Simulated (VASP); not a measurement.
These are LDA (Ceperley-Alder, Perdew-Zunger), VASP's LDA PAW potentials (set 64) (plane waves; VASP) values and carry that method's errors.

The input files of a VASP run:

### KPOINTS
```
Automatic mesh
0
Gamma
6 6 8
0 0 0
```

INCAR:
```
SYSTEM = TiO2
PREC = Accurate; ENCUT = 620; LREAL = .FALSE.
LASPH = .TRUE.
EDIFF = 1E-6; NELM = 100; ALGO = Normal
LMAXMIX = 4
ISMEAR = 0; SIGMA = 0.05
IBRION = 2; NSW = 40; ISIF = 4
EDIFFG = -0.005
LWAVE = .FALSE.; LCHARG = .FALSE.
```

File POSCAR:
```
TiO2
1
    4.5535568661     0.0000000000     0.0000000000
    0.0000000000     4.5535568661     0.0000000000
    0.0000000000     0.0000000000     2.9236586014
Ti O
2 4
Direct
  0.0000000000   0.0000000000   0.0000000000
  0.5000000000   0.5000000000   0.5000000000
  0.3039997961   0.3039997961   0.0000000000
  0.8039997961   0.1960002039   0.5000000000
  0.1960002039   0.8039997961   0.5000000000
  0.6960002039   0.6960002039   0.0000000000
```

POTCAR, in this order: Ti_sv O (LDA.64 set). Program: vasp_std.

The resulting files:

**OSZICAR**
```
       N       E                     dE             d eps       ncg     rms          rms(c)
DAV:   1     0.723081795140E+03    0.72308E+03   -0.27916E+04  2800   0.229E+03
DAV:   2     0.565595049110E+02   -0.66652E+03   -0.64539E+03  2944   0.625E+02
DAV:   3    -0.696965151732E+02   -0.12626E+03   -0.12266E+03  4456   0.227E+02
DAV:   4    -0.753685681096E+02   -0.56721E+01   -0.56660E+01  3772   0.519E+01
DAV:   5    -0.755789952210E+02   -0.21043E+00   -0.21038E+00  3972   0.858E+00    0.329E+01
DAV:   6    -0.594580926546E+02    0.16121E+02   -0.11534E+02  3384   0.105E+02    0.123E+01
DAV:   7    -0.589785111539E+02    0.47958E+00   -0.16710E+01  3536   0.331E+01    0.822E+00
DAV:   8    -0.590024746627E+02   -0.23964E-01   -0.43920E+00  3528   0.196E+01    0.437E+00
DAV:   9    -0.587903643577E+02    0.21211E+00   -0.20812E+00  3580   0.130E+01    0.127E+00
DAV:  10    -0.587915889519E+02   -0.12246E-02   -0.11915E-01  3456   0.278E+00    0.225E-01
DAV:  11    -0.587915053879E+02    0.83564E-04   -0.83003E-03  3444   0.632E-01    0.804E-02
DAV:  12    -0.587915013544E+02    0.40335E-05   -0.61737E-04  3788   0.182E-01    0.616E-02
DAV:  13    -0.587914723206E+02    0.29034E-04   -0.16625E-04  3876   0.978E-02    0.116E-02
DAV:  14    -0.587914717587E+02    0.56184E-06   -0.76064E-06  3268   0.250E-02
   1 F= -.58791472E+02 E0= -.58791472E+02  d E =-.587915E+02
       N       E                     dE             d eps       ncg     rms          rms(c)
DAV:   1    -0.587914962595E+02   -0.23939E-04   -0.12470E-02  2940   0.896E-01    0.377E-02
DAV:   2    -0.587915107690E+02   -0.14509E-04   -0.33885E-04  3296   0.130E-01    0.227E-02
DAV:   3    -0.587915054389E+02    0.53301E-05   -0.22456E-05  3736   0.376E-02    0.105E-02
DAV:   4    -0.587915039418E+02    0.14971E-05   -0.69621E-06  3140   0.229E-02    0.298E-03
DAV:   5    -0.587915038649E+02    0.76819E-07   -0.65251E-07  1828   0.910E-03
   2 F= -.58791504E+02 E0= -.58791504E+02  d E =-.321062E-04
```

**OUTCAR**
```
------------------------ aborting loop because EDIFF is reached ----------------------------------------
  FORCE on cell =-STRESS in cart. coord.  units (eV):
  Direction    XX          YY          ZZ          XY          YZ          ZX
  --------------------------------------------------------------------------------------
  Total       -0.1188997     -0.1188997     -0.1340295      0.0000000      0.0000000      0.0000000
  in kB       -3.1424133     -3.1424133     -3.5422797      0.0000000      0.0000000      0.0000000
  external PRESSURE =      -3.2757021 kB  Pullay stress =       0.0000000 kB
  volume of cell :       60.62
      direct lattice vectors                 reciprocal lattice vectors
     4.554239413  0.000000000  0.000000000     0.219575633  0.000000000  0.000000000
     0.000000000  4.554239413  0.000000000     0.000000000  0.219575633  0.000000000
     0.000000000  0.000000000  2.922782326     0.000000000  0.000000000  0.342139745
 POSITION                                       TOTAL-FORCE (eV/Angst)
 -----------------------------------------------------------------------------------
      4.55424      0.00000      2.92278         0.000000      0.000000      0.000000
      2.27712      2.27712      1.46139         0.000000      0.000000      0.000000
      1.38397      1.38397      0.00000         0.000180      0.000180      0.000000
      3.66109      0.89315      1.46139         0.000180     -0.000180     -0.000000
      0.89315      3.66109      1.46139        -0.000180      0.000180      0.000000
      3.17027      3.17027      2.92278        -0.000180     -0.000180     -0.000000
 -----------------------------------------------------------------------------------
    total drift:                               -0.000000      0.000000     -0.000000
  FREE ENERGIE OF THE ION-ELECTRON SYSTEM (eV)
  ---------------------------------------------------
  free  energy   TOTEN  =       -58.7915038649 eV

  energy  without entropy=      -58.7915038649  energy(sigma->0) =      -58.79150386

 reached required accuracy - stopping structural energy minimisation
```
(Selected blocks of OUTCAR.)

### CONTCAR
```
TiO2
   1.00000000000000
     4.5542394128794710    0.0000000000000000    0.0000000000000000
     0.0000000000000000    4.5542394128794710    0.0000000000000000
     0.0000000000000000    0.0000000000000000    2.9227823258923697
  Ti              O
     2     4
Direct
     1.0000000000000000    0.0000000000000000    1.0000000000000000
     0.5000000000000000    0.5000000000000000    0.5000000000000000
     0.3038868248167034    0.3038868248167034    0.0000000000000000
     0.8038868248167034    0.1961131751832966    0.5000000000000000
     0.1961131751832966    0.8038868248167034    0.5000000000000000
     0.6961131751832966    0.6961131751832966    1.0000000000000000
```

The compound is TiO2 in the rutile structure. This run relaxes it. Symmetry was kept, so distortions that lower it aren't found.
